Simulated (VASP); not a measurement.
All values below come from PBEsol GGA, VASP's PBE PAW potentials (set 64) (plane waves; VASP).

A VASP calculation is set up with these files.

File KPOINTS:
```
k-points along high-symmetry lines
15
Line-mode
Reciprocal
  0.000000   0.000000   0.000000 ! GAMMA
  0.500000   0.000000   0.500000 ! X

  0.500000   0.000000   0.500000 ! X
  0.625000   0.250000   0.625000 ! U

  0.375000   0.375000   0.750000 ! K
  0.000000   0.000000   0.000000 ! GAMMA

  0.000000   0.000000   0.000000 ! GAMMA
  0.500000   0.500000   0.500000 ! L

  0.500000   0.500000   0.500000 ! L
  0.500000   0.250000   0.750000 ! W

  0.500000   0.250000   0.750000 ! W
  0.500000   0.000000   0.500000 ! X
```

INCAR:
```
ALGO = Normal
EDIFF = 1E-7
ENCUT = 400
GGA = PS
ICHARG = 11
ISMEAR = 0
LASPH = .TRUE.
LCHARG = .FALSE.
LMAXMIX = 4
LORBIT = 11
LREAL = .FALSE.
LWAVE = .FALSE.
NELM = 100
PREC = Accurate
SIGMA = 0.05
SYSTEM = CsCl
```

POSCAR:
```
CsCl
1
    0.0000000000     3.4506232531     3.4506232531
    3.4506232531     0.0000000000     3.4506232531
    3.4506232531     3.4506232531     0.0000000000
Cs Cl
1 1
Direct
  0.0000000000   0.0000000000   0.0000000000
  0.5000000000   0.5000000000   0.5000000000
```

POTCAR, in this order: Cs_sv Cl (PBE.64 set). Program: vasp_std. Read from the step before: CHGCAR.

The run wrote:

File OSZICAR:
```
       N       E                     dE             d eps       ncg     rms          rms(c)
DAV:   1     0.880675426821E+02    0.88068E+02   -0.57736E+03  2160   0.914E+02
DAV:   2     0.536581994591E+00   -0.87531E+02   -0.80559E+02  3396   0.169E+02
DAV:   3    -0.633725234046E+01   -0.68738E+01   -0.68395E+01  2724   0.545E+01
DAV:   4    -0.642474389069E+01   -0.87492E-01   -0.87406E-01  2624   0.733E+00
DAV:   5    -0.642623659769E+01   -0.14927E-02   -0.14925E-02  2784   0.912E-01
DAV:   6    -0.642627965151E+01   -0.43054E-04   -0.43050E-04  2612   0.147E-01
DAV:   7    -0.642628133601E+01   -0.16845E-05   -0.16845E-05  2792   0.256E-02
DAV:   8    -0.642628141505E+01   -0.79047E-07   -0.79065E-07  2580   0.497E-03
   1 F= -.64262814E+01 E0= -.64262814E+01  d E =-.304790E-11
```

OUTCAR:
```
 val. band max:       -1.4425714642   @ k =   0.5000   0.0000   0.5000

 cond. band min:       3.4344712690   @ k =   0.0000   0.0000   0.0000



 k-point     1 :       0.0000    0.0000    0.0000
  band No.  band energies     occupation
      1     -20.3209      2.00000
      2     -13.3557      2.00000
      3      -7.0155      2.00000
      4      -7.0155      2.00000
      5      -7.0155      2.00000
      6      -1.4907      2.00000
      7      -1.4907      2.00000
      8      -1.4907      2.00000
      9       3.4345      0.00000
     10       5.5090      0.00000
     11       5.5090      0.00000
     12       5.5090      0.00000

 k-point     2 :       0.0357    0.0000    0.0357
  band No.  band energies     occupation
      1     -20.3202      2.00000
      2     -13.3570      2.00000
      3      -7.0180      2.00000
      4      -7.0180      2.00000
      5      -7.0130      2.00000
      6      -1.5188      2.00000
      7      -1.4913      2.00000
      8      -1.4913      2.00000
      9       3.4742      0.00000
     10       5.4733      0.00000
     11       5.5411      0.00000
     12       5.5411      0.00000

 k-point     3 :       0.0714    0.0000    0.0714
  band No.  band energies     occupation
      1     -20.3181      2.00000
      2     -13.3607      2.00000
      3      -7.0254      2.00000
      4      -7.0254      2.00000
      5      -7.0070      2.00000
      6      -1.5952      2.00000
      7      -1.4929      2.00000
      8      -1.4929      2.00000
      9       3.5862      0.00000
     10       5.3737      0.00000
     11       5.6367      0.00000
     12       5.6367      0.00000

 k-point     4 :       0.1071    0.0000    0.1071
  band No.  band energies     occupation
      1     -20.3147      2.00000
      2     -13.3660      2.00000
      3      -7.0373      2.00000
      4      -7.0373      2.00000
      5      -7.0017      2.00000
      6      -1.6999      2.00000
      7      -1.4948      2.00000
...
```

The density is held fixed in this step, so its total energy and stress have no physical meaning. Unless said otherwise, spin-orbit coupling is left out, though it shifts the bands of the heavy elements here.

The structure was generated: CsCl was put into the rock salt type (Fm-3m), which need not be its known phase. It was relaxed first, which changed the volume by -21 %.
